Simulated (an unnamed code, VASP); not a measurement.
# Cross-check of Si3O2 (amorphous SiO2 against Si(100), 6.1 A) between VASP and the unnamed code, part 2 of 2

Wanted: the spread between two codes on one cell, functional and k mesh. Of the first pair: The structure shown is the start of the unnamed-code relaxation below; VASP solves that cell, so the two are compared at the walk's first step.

VASP 6.6.1 and the unnamed code.

So far. Step 3 (VASP: single point, PBE, start cell, pair 1): The run ends at a pressure of -0.63 GPa, with forces up to 1.1 eV/Å.

### 4. Comparison

Known differences besides the potentials themselves: the cutoff is 420 eV in the unnamed code and 520 eV in VASP (PREC = Accurate, projectors in real space). Total energies have different zeros and are not compared.

Forces on 9 of the 120 atoms, those with the largest forces and the largest differences (eV/Å; atoms numbered as in POSCAR):

| atom | unnamed code x, y, z | VASP x, y, z |
| --- | --- | --- |
| Si27 | 0.611, -0.512, -0.734 | 0.585, -0.484, -0.735 |
| Si30 | -0.238, -0.111, -0.759 | -0.226, -0.073, -0.722 |
| Si36 | 0.483, 0.746, 0.461 | 0.462, 0.716, 0.494 |
| Si44 | -0.380, -0.150, -0.783 | -0.359, -0.155, -0.680 |
| Si45 | -0.250, 0.332, 0.918 | -0.248, 0.327, 0.909 |
| Si60 | 0.121, 0.058, 0.846 | 0.136, 0.039, 0.872 |
| Si66 | 0.169, 0.137, 0.321 | 0.162, 0.124, 0.214 |
| O89 | 0.172, 0.016, 0.209 | 0.124, 0.027, 0.125 |
| O117 | -0.677, 0.015, 0.699 | -0.675, 0.009, 0.711 |

The forces differ by 21 meV/Å r.m.s., which is 7.5 % of the r.m.s. force of 0.282 eV/Å (both taken over all components).

### 5. The unnamed code: relaxation, PBE

This run makes the geometry at which the two programs are then compared.

The structure compared here is the end of the unnamed-code relaxation.

This is the run of step 2 again, met here at its other cell.

### 6. VASP: single point, PBE, cell relaxed in part, pair 2

The same cell, functional, mesh and smearing now go to VASP, with its own data sets.

Input file INCAR:

```
SYSTEM = Si3O2
PREC = Accurate
ENCUT = 600
EDIFF = 1E-06
NELM = 120
ISMEAR = -1
SIGMA = 0.025
LREAL = Auto
ALGO = Normal
GGA = PE
NBANDS = 384
LORBIT = 11
LWAVE = .FALSE.
LCHARG = .FALSE.
ISIF = 2
LASPH = .TRUE.
GGA_COMPAT = .FALSE.
EFERMI = MIDGAP
NCORE = 4
```

Input file POSCAR:

```
Si3O2
1.0
   10.9000000000      0.0000000000      0.0000000000
    0.0000000000     10.9000000000      0.0000000000
    0.0000000000      0.0000000000     17.4497030000
Si O
72 48
Direct
    0.0010100000      0.9967300000      0.2820500000
    0.1615200000      0.1211200000      0.0551400000
    0.0047000000      0.2293000000      0.1262100000
    0.1194000000      0.3803000000      0.1977600000
    0.2731400000      0.9837700000      0.1337900000
    0.3810600000      0.1216500000      0.2090600000
    0.2470800000      0.2511500000      0.2775000000
    0.3640600000      0.3632700000      0.0382300000
    0.1329800000      0.1207700000      0.3576700000
    0.0020400000      0.2428700000      0.4294600000
    0.1117900000      0.3654400000      0.5134300000
    0.2537800000      0.9971500000      0.4456700000
    0.3981800000      0.1002400000      0.5291300000
    0.3758500000      0.3630700000      0.3609500000
    0.9983600000      0.5050500000      0.2790700000
    0.1566600000      0.6770000000      0.0400400000
    0.0065100000      0.7728400000      0.1217800000
    0.1339500000      0.8733800000      0.2098500000
    0.2413900000      0.5030600000      0.1133600000
    0.3610700000      0.6152400000      0.2051900000
    0.2493200000      0.7429500000      0.2906900000
    0.4035800000      0.8528700000      0.0321900000
    0.1224100000      0.6184900000      0.3664200000
    0.9908300000      0.7455700000      0.4391500000
    0.1036800000      0.8858700000      0.5135400000
    0.2497000000      0.4847800000      0.4404200000
    0.4123200000      0.5882500000      0.4965100000
    0.3775200000      0.8693200000      0.3685300000
    0.5003300000      0.9994500000      0.2921100000
    0.5782900000      0.0981400000      0.0444900000
[... 84 atom lines left out ...]
    0.1699900000      0.7956100000      0.5791200000
    0.1934600000      0.1718200000      0.7253100000
    0.9302700000      0.8949700000      0.0816300000
    0.0439800000      0.6176400000      0.6622400000
    0.0114600000      0.4460100000      0.8646700000
    0.5956700000      0.0255300000      0.7082600000
```

Input file KPOINTS:

```
Automatic mesh
0
Gamma
1 1 1
0 0 0
```

Potentials, in the order of the species: Si and O (PBE family, release 64).

Run with:

```console
mpirun -np 16 vasp_gam
```

Numbers of over 12 decimals in the logs are rounded to 6 here.

What it wrote:

```text
[... set-up lines as in an earlier step ...]
 entering main loop
       N       E                     dE             d eps       ncg     rms          rms(c)
DAV:   1     0.477473591507E+04    0.47747E+04   -0.32242E+05   776   0.156E+03
DAV:   2    -0.328174329442E+03   -0.51029E+04   -0.48364E+04   936   0.319E+02
DAV:   3    -0.870609640050E+03   -0.54244E+03   -0.53589E+03   920   0.106E+02
DAV:   4    -0.885283814891E+03   -0.14674E+02   -0.14595E+02   912   0.189E+01
[...]
DAV:  20    -0.803166657248E+03    0.41989E-05   -0.75391E-06   888   0.596E-03    0.447E-03
DAV:  21    -0.803166655112E+03    0.21364E-05   -0.21111E-06   688   0.460E-03    0.262E-03
DAV:  22    -0.803166654800E+03    0.31171E-06   -0.18905E-06   592   0.341E-03
   1 F= -.80316665E+03 E0= -.80316397E+03  d E =-.536954E-02
```

OUTCAR, selected parts (step 6):

```text
  FREE ENERGIE OF THE ION-ELECTRON SYSTEM (eV)
  ---------------------------------------------------
  free  energy   TOTEN  =      -803.1666548000 eV

  energy  without entropy=     -803.1612852624  energy(sigma->0) =     -803.16397003

[... 1 part as in an earlier step ...]
```

The run ends at a pressure of -0.36 GPa, with forces up to 0.12 eV/Å.

### 7. Comparison

What differs besides the data sets and the points named for the pairs above, as far as they apply: the cutoff is 420 eV in the unnamed code and 600 eV in VASP (PREC = Accurate, projectors in real space). Total energies have different zeros and are not compared.

Compared:

| quantity | unnamed code | VASP | difference |
| --- | --- | --- | --- |
| pressure (GPa) | -0.29 | -0.36 | +0.07 |
| gap on the k mesh (eV) | 0.232 | 0.233 | -0.001 |

Forces on 7 of the 120 atoms, those with the largest forces and the largest differences (eV/Å; atoms numbered as in POSCAR):

| atom | unnamed code x, y, z | VASP x, y, z |
| --- | --- | --- |
| Si22 | -0.008, 0.038, 0.034 | -0.036, 0.063, 0.069 |
| Si44 | -0.020, 0.010, -0.010 | -0.003, 0.004, 0.085 |
| Si58 | -0.001, -0.004, -0.003 | 0.069, -0.066, -0.031 |
| Si66 | 0.004, -0.005, 0.006 | -0.004, -0.014, -0.116 |
| Si71 | -0.003, 0.014, 0.011 | 0.010, -0.016, 0.085 |
| O81 | 0.007, 0.007, -0.005 | 0.037, 0.055, -0.074 |
| O89 | -0.008, 0.001, -0.001 | -0.053, 0.010, -0.072 |

The forces differ by 21 meV/Å r.m.s., which is 91.4 % of the r.m.s. force of 0.023 eV/Å (both taken over all components). A gap on the mesh is an upper bound, since the band edges may lie between its points.

### 8. Summary of results

- r.m.s. force difference (single point, PBE, start cell, pair 1): 7.5 % of the r.m.s. force
- r.m.s. force difference (single point, PBE, cell relaxed in part, pair 2): 21 meV/Å

In words: The r.m.s. force difference is 7.5 % of the r.m.s. force (single point, PBE, start cell, pair 1), beyond the 3 % picked in this series as the mark of a large difference. What causes the difference of the single point, PBE, start cell, pair 1 pair stays open here. What causes the difference of the single point, PBE, cell relaxed in part, pair 2 pair stays open here. How closely two codes agree says nothing of how well the functional describes the real material.

[Lines on the potential files, build, host, timing and source positions are cut from VASP's logs without a mark.]

[Logs are printed without paths, hosts, clocks, repeated set-up lines and the standing remarks that a program may print on its own settings, such as how far it seeks lower states.]

[Hosts, paths, dates, database ids (printed as entryN), source tags and the programs' standing remarks are cut or masked in the printed files.]

[VASP runs that did not converge can be left out without a line of their own.]
